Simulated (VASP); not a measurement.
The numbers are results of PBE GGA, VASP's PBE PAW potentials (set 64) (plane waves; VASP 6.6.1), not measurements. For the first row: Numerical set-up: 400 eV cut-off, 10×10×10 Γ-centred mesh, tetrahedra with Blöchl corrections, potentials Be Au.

| system | energy (eV/atom) |
|---|---|
| Be5Au (sg216) | -3.7654 |
| Be (hcp) | -3.7650 |
| Au (fcc) | -3.2205 |

The references are the elements' solids at the same level; no temperature or zero-point terms are added.   Spin-orbit coupling is left out, which shifts such energies by up to tenths of an eV for the heavy elements here.

Task: What is the formation energy per atom of Be₅Au?

Result: The references average (5×(-3.7650) + 1×(-3.2205))/6 = -3.6743 eV, so the formation energy is -3.7654 − (-3.6743) = -0.091 eV/atom.
